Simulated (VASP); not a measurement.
# PtPb (Pmmn) in VASP: single point with PBE

Aim: the single point of PtPb with PBE.

Program: VASP 6.6.1. These are calculated values, not measurements. Logs are shortened: lines on timing, memory, paths and dates and some standing lists are left out, and cuts for length are marked.

## (1) The cell of the first run

The structure is orthorhombic, space group Pmmn (No. 59). Conventional cell: a = 3.213 Å, b = 4.167 Å, c = 7.083 Å, α = 90.00°, β = 90.00°, γ = 90.00°. Within 3.5 Å of Pb (site symmetry mm2) lie 4 Pt at 2.65 to 2.81 Å and 6 Pb at 2.71 to 3.21 Å. Pt (site symmetry mm2) has 4 Pb at 2.65 to 2.81 Å and 2 Pt at 3.21 Å within 3.5 Å.

## (2) Single point, PBE

File INCAR:

```
PREC = Accurate ; ENCUT = 500
EDIFF = 1E-6 ; ISMEAR = 0
SIGMA = 0.1352 ; LREAL = F
LASPH = T ; NELM = 120
ALGO = Normal ; ISIF = 2
LWAVE = F ; LCHARG = F
GGA = PE ; NBANDS = 32
GGA_COMPAT = F
```

File KPOINTS:

```
regular mesh
0
Gamma
  6 4 3
```

File POSCAR:

```
PtPb
1.0
    3.2126330000      0.0000000000      0.0000000000
    0.0000000000      4.1667500000      0.0000000000
    0.0000000000      0.0000000000      7.0830670000
Pb Pt
2 2
Direct
    0.2500000000      0.7500000000      0.4527000000
    0.7500000000      0.2500000000      0.5473000000
    0.2500000000      0.2500000000      0.2213000000
    0.7500000000      0.7500000000      0.7787000000
```

Potentials or basis: VASP PAW PBE potentials, release 64 (Pb_d, Pt).

Started as:

```console
$ cat potpaw_PBE.64/Pb_d/POTCAR potpaw_PBE.64/Pt/POTCAR > POTCAR
$ mpirun -np 1 vasp_std > vasp.out
```

OUTCAR:

```text
PREC = Accurate
   ENCUT = 500
   EDIFF = 1E-6
   ISMEAR = 0
   LREAL = F
   LASPH = T
   NELM = 120
   ISIF = 2
   GGA = PE

 ion  position               nearest neighbor table
   1  0.250  0.750  0.453-   3 2.65   3 2.65   2 2.71   2 2.71   2 2.71   2 2.71   4 2.81   4 2.81

   2  0.750  0.250  0.547-   4 2.65   4 2.65   1 2.71   1 2.71   1 2.71   1 2.71   3 2.81   3 2.81

   3  0.250  0.250  0.221-   1 2.65   1 2.65   2 2.81   2 2.81
   4  0.750  0.750  0.779-   2 2.65   2 2.65   1 2.81   1 2.81

  LATTYP: Found a simple orthorhombic cell.
 ALAT       =     3.2126330000
 B/A-ratio  =     1.2969891052
 C/A-ratio  =     2.2047544802

  Lattice vectors:

 A1 = (   3.2126330000,   0.0000000000,   0.0000000000)
 A2 = (   0.0000000000,   4.1667500000,   0.0000000000)
 A3 = (   0.0000000000,   0.0000000000,   7.0830670000)

Analysis of symmetry for initial positions (statically):
=====================================================================
 Subroutine PRICEL returns:
 Original cell was already a primitive cell.

 Routine SETGRP: Setting up the symmetry group for a
 simple orthorhombic supercell.

 Subroutine GETGRP returns: Found  8 space group operations
 (whereof  2 operations were pure point group operations)
 out of a pool of  8 trial point group operations.

The static configuration has the point symmetry S_2 .
 The point group associated with its full space group is D_2h.

Analysis of symmetry for dynamics (positions and initial velocities):
=====================================================================
 Subroutine PRICEL returns:
 Original cell was already a primitive cell.

 Routine SETGRP: Setting up the symmetry group for a
 simple orthorhombic supercell.

 Subroutine GETGRP returns: Found  8 space group operations
 (whereof  2 operations were pure point group operations)
 out of a pool of  8 trial point group operations.

The dynamic configuration has the point symmetry S_2 .
 The point group associated with its full space group is D_2h.

 Subroutine INISYM returns: Found  8 space group operations
 (whereof  2 operations are pure point group operations),
 and found     1 'primitive' translations

----------------------------------------------------------------------------------------

                                     Primitive cell

  volume of cell :      94.8156

  direct lattice vectors                    reciprocal lattice vectors
     3.212633000  0.000000000  0.000000000     0.311271160  0.000000000  0.000000000
     0.000000000  4.166750000  0.000000000     0.000000000  0.239995200  0.000000000
     0.000000000  0.000000000  7.083067000     0.000000000  0.000000000  0.141181779

  length of vectors
     3.212633000  4.166750000  7.083067000     0.311271160  0.239995200  0.141181779

  position of ions in fractional coordinates (direct lattice)
     0.250000000  0.750000000  0.452700000
     0.750000000  0.250000000  0.547300000
     0.250000000  0.250000000  0.221300000
     0.750000000  0.750000000  0.778700000

  ion indices of the primitive-cell ions
   primitive index   ion index
                 1           1
                 2           2
                 3           3
                 4           4

----------------------------------------------------------------------------------------

 KPOINTS: regular mesh

Automatic generation of k-mesh.
 Grid dimensions read from file:
 generate k-points for:    6    4    3

 Generating k-lattice:

  Cartesian coordinates                     Fractional coordinates (reciprocal lattice)
     0.051878527  0.000000000  0.000000000     0.166666667  0.000000000  0.000000000
     0.000000000  0.059998800  0.000000000     0.000000000  0.250000000  0.000000000
     0.000000000  0.000000000  0.047060593     0.000000000  0.000000000  0.333333333

  Length of vectors
     0.051878527  0.059998800  0.047060593

  Shift w.r.t. Gamma in fractional coordinates (k-lattice)
     0.000000000  0.000000000  0.000000000

 Subroutine IBZKPT returns following result:
 ===========================================

 Found     24 irreducible k-points:

 Following reciprocal coordinates:
            Coordinates               Weight
  0.000000  0.000000  0.000000      1.000000
  0.166667  0.000000  0.000000      2.000000
  0.333333  0.000000  0.000000      2.000000
  0.500000  0.000000  0.000000      1.000000
  0.000000  0.250000  0.000000      2.000000
  0.166667  0.250000  0.000000      4.000000
[... 16 lines left out ...]
  0.333333  0.500000  0.333333      4.000000
  0.500000  0.500000  0.333333      2.000000
   k-points           NKPTS =     24   k-points in BZ     NKDIM =     24   number of bands    NBANDS=     32
   number of dos      NEDOS =    301   number of ions     NIONS =      4
   total plane-waves  NPLWV =  38880
   dimension x,y,z NGX =    24 NGY =   30 NGZ =   54
   dimension x,y,z NGXF=    48 NGYF=   60 NGZF=  108
   ions per type =               2   2
   NGX,Y,Z   is equivalent  to a cutoff of  12.42, 11.97, 12.67 a.u.
   NGXF,Y,Z  is equivalent  to a cutoff of  24.84, 23.94, 25.35 a.u.
 SYSTEM =  unknown system
   PREC   = accura    normal or accurate (medium, high low for compatibility)
   ISTART =      0    job   : 0-new  1-cont  2-samecut
   ICHARG =      2    charge: 1-file 2-atom 10-const
   ISPIN  =      1    spin polarized calculation?
   LNONCOLLINEAR =      F non collinear calculations
   LSORBIT =      F    spin-orbit coupling
   LASPH  =      T    aspherical Exc in radial PAW
   ENCUT  =  500.0 eV  36.75 Ry    6.06 a.u.   5.86  7.60 12.91*2*pi/ulx,y,z
   NELM   =    120;   NELMIN=  2; NELMDL= -5     # of ELM steps
   EDIFF  = 0.1E-05   stopping-criterion for ELM
   LREAL  =      F    real-space projection
   EDIFFG = 0.1E-04   stopping-criterion for IOM
   NSW    =      0    number of steps for IOM
   IBRION =     -1    ionic relax: 0-MD 1-quasi-New 2-CG
   NFREE  =      0    steps in history (QN), initial steepest desc. (CG)
   ISIF   =      2    stress and relaxation
   ISYM   =      2    0-nonsym 1-usesym 2-fastsym
   POTIM  = 0.5000    time-step for ionic-motion
   TEBEG  =    0.0;   TEEND  =   0.0 temperature during run
   PSTRESS=    0.0 pullay stress
   NELECT =      48.0000    total number of electrons
   NUPDOWN=      -1.0000    fix difference up-down
   EMIN   =  10.00;   EMAX   =-10.00  energy-range for DOS
   EFERMI =   0.00;   METHOD = LEGACY
   ISMEAR =     0;   SIGMA  =   0.14  broadening in eV -4-tet -1-fermi 0-gaus
   EFERMI_NEDOS =   21; number of points for ismear=-14 and -15
   IALGO  =     38    algorithm
   IMIX   =      4    mixing-type and parameters
     AMIX     =   0.40;   BMIX     =  1.00
     AMIX_MAG =   1.60;   BMIX_MAG =  1.00
  volume/ion in A,a.u.               =      23.70       159.96
  Fermi-wavevector in a.u.,A,eV,Ry     =   1.304754  2.465627 23.162324  1.702383
  Thomas-Fermi vector in A             =   2.435669
   LORBIT       =      0    0 simple, 1 ext, 2 COOP (PROOUT), +10 PAW based schemes
   GGA     = PE    functional components
   LHFCALC =     F    Hartree Fock is set to
   AEXX    =    0.0000 exact exchange contribution
   IVDW    =     0    specifies the selected vdW correction
   LEPSILON=     F    determine dielectric tensor
   LRPA    =     F    only Hartree local field effects (RPA)
 non-spin polarized calculation
 Gauss-broadening in eV      SIGMA  =   0.14
  energy-cutoff  :      500.00
  volume of cell :       94.82
 maximum number of plane-waves:      2426
 NGX is ok and might be reduce to    24
   NGX = 11   NGY = 15   NGZ = 25

 number of electron      48.0000003 magnetization

 Free energy of the ion-electron system (eV)
  ---------------------------------------------------
  ext. energy  EPLUGINS =         0.00000000
  ---------------------------------------------------
  free energy    TOTEN  =       -13.11094525 eV

  energy without entropy =      -13.08975306  energy(sigma->0) =      -13.10034915

 E-fermi :   7.7825     XC(G=0): -10.7394

 val. band max:        7.7528896944   @ k =   0.0000   0.5000   0.0000
 cond. band min:       7.7963193541   @ k =   0.5000   0.0000   0.3333
 fundamental gap:      0.0434296597
 Fermi energy:         7.7825032870

 k-point     1 :       0.0000    0.0000    0.0000
  band No.  band energies     occupation
      1     -11.3365      2.00000
      2     -11.2964      2.00000
      3     -10.7572      2.00000
      4     -10.3919      2.00000
      5     -10.0913      2.00000
      6     -10.0147      2.00000
[... 24 lines left out ...]
     31      14.8230      0.00000
     32      15.9156      0.00000

 k-point     2 :       0.1667    0.0000    0.0000
  band No.  band energies     occupation
      1     -11.3460      2.00000
      2     -11.1307      2.00000
      3     -10.7414      2.00000
      4     -10.2703      2.00000
      5     -10.1875      2.00000
      6     -10.1672      2.00000
[... 24 lines left out ...]
     31      14.9828      0.00000
     32      15.4281      0.00000

 k-point     3 :       0.3333    0.0000    0.0000
  band No.  band energies     occupation
      1     -11.2797      2.00000
      2     -10.8578      2.00000
      3     -10.7943      2.00000
      4     -10.6071      2.00000
      5     -10.2396      2.00000
      6      -9.9997      2.00000
[... 24 lines left out ...]
     31      14.7345      0.00000
     32      14.8885      0.00000

 k-point     4 :       0.5000    0.0000    0.0000
  band No.  band energies     occupation
      1     -11.0284      2.00000
      2     -11.0284      2.00000
      3     -10.8268      2.00000
      4     -10.8268      2.00000
      5      -9.9733      2.00000
      6      -9.9733      2.00000
[... 24 lines left out ...]
     31      15.4621      0.00000
     32      15.4621      0.00000

 k-point     5 :       0.0000    0.2500    0.0000
  band No.  band energies     occupation
      1     -11.1358      2.00000
      2     -11.0968      2.00000
      3     -10.8644      2.00000
      4     -10.3963      2.00000
      5     -10.1208      2.00000
      6     -10.1013      2.00000
[... 584 lines left out ...]
     31      15.7029      0.00000
     32      15.7029      0.00000

 k-point    22 :       0.1667    0.5000    0.3333
  band No.  band energies     occupation
      1     -10.9148      2.00000
      2     -10.9148      2.00000
      3     -10.6040      2.00000
      4     -10.6040      2.00000
      5     -10.3020      2.00000
      6     -10.3020      2.00000
[... 24 lines left out ...]
     31      16.9098      0.00000
     32      16.9098      0.00000

 k-point    23 :       0.3333    0.5000    0.3333
  band No.  band energies     occupation
      1     -11.1468      2.00000
      2     -11.1468      2.00000
      3     -10.3698      2.00000
      4     -10.3698      2.00000
      5     -10.1702      2.00000
      6     -10.1702      2.00000
[... 24 lines left out ...]
     31      14.7255      0.00000
     32      14.7255      0.00000

 k-point    24 :       0.5000    0.5000    0.3333
  band No.  band energies     occupation
      1     -11.2420      2.00000
      2     -11.2420      2.00000
      3     -10.4033      2.00000
      4     -10.4033      2.00000
      5     -10.0480      2.00000
      6     -10.0480      2.00000
[... 24 lines left out ...]
     31      13.9448      0.00000
     32      13.9448      0.00000

------------------------ aborting loop because EDIFF is reached ----------------------------------------

  FORCE on cell =-STRESS in cart. coord.  units (eV):
  Direction    XX          YY          ZZ          XY          YZ          ZX
  --------------------------------------------------------------------------------------
  -------------------------------------------------------------------------------------
  Total       15.3363794     28.2219776      6.4021028     -0.0000000      0.0000000      0.0000000
  in kB      259.1513740    476.8898891    108.1815789     -0.0000000      0.0000000      0.0000000
  external PRESSURE =     281.4076140 kB  Pullay stress =       0.0000000 kB

 VOLUME and BASIS-vectors are now :
 -----------------------------------------------------------------------------
  energy-cutoff  :      500.00
  volume of cell :       94.82
      direct lattice vectors                 reciprocal lattice vectors
     3.212633000  0.000000000  0.000000000     0.311271160  0.000000000  0.000000000
     0.000000000  4.166750000  0.000000000     0.000000000  0.239995200  0.000000000
     0.000000000  0.000000000  7.083067000     0.000000000  0.000000000  0.141181779

 POSITION                                       TOTAL-FORCE (eV/Angst)
 -----------------------------------------------------------------------------------
      0.80316      3.12506      3.20650        -0.000000     -0.000000     -2.830465
      2.40947      1.04169      3.87656        -0.000000      0.000000      2.830465
      0.80316      1.04169      1.56748         0.000000      0.000000     -2.311948
      2.40947      3.12506      5.51558        -0.000000      0.000000      2.311948
 -----------------------------------------------------------------------------------
    total drift:                                0.000000     -0.000000      0.000000

  FREE ENERGIE OF THE ION-ELECTRON SYSTEM (eV)
  ---------------------------------------------------
  free  energy   TOTEN  =       -13.1109452456 eV

  energy  without entropy=      -13.0897530633  energy(sigma->0) =      -13.10034915
```

Run time: 26 s. Hardware: 1 thread of Intel Xeon (Emerald Rapids), shared host; peak memory 0.22 GiB.

Results:

```yaml
Free_energy: -13.1109 eV
Pressure: 28.1 GPa
Largest_force: 2.830 eV/Å
Band_gap_on_the_k_mesh: zero (bands 24 and 25 overlap by 0.93 eV)
```

Forces in eV/Å, atoms in the order of the input:
```
Pb   0.000  0.000 -2.830
Pb   0.000  0.000  2.830
Pt   0.000  0.000 -2.312
Pt   0.000  0.000  2.312
```

Levels at points of the mesh, in eV from the Fermi level:
```csv
k point,band 21,band 22,band 23,band 24,band 25,band 26,band 27,band 28
"(0.00, 0.00, 0.00)",-1.96,-1.77,-1.76,-0.70,-0.54,2.68,4.75,5.29
"(0.50, 0.00, 0.00)",-1.15,-1.15,0.09,0.09,1.69,1.69,1.95,1.95
"(0.00, 0.50, 0.00)",-1.91,-1.91,-1.66,-1.66,-0.03,-0.03,6.00,6.00
"(0.50, 0.50, 0.00)",-1.84,-1.84,-0.90,-0.90,1.22,1.22,2.12,2.12
```

Caveat: the k points lie up to 0.38 Å⁻¹ apart, too coarse for converged energies and pressures of a metal; spin-orbit coupling is left out, which moves the levels of the heavy elements; forces of over 1 eV/Å act on the atoms, so gaps and moduli don't describe the material at rest.

The gap in the log of VASP goes by the Fermi energy; the results here count the filled bands.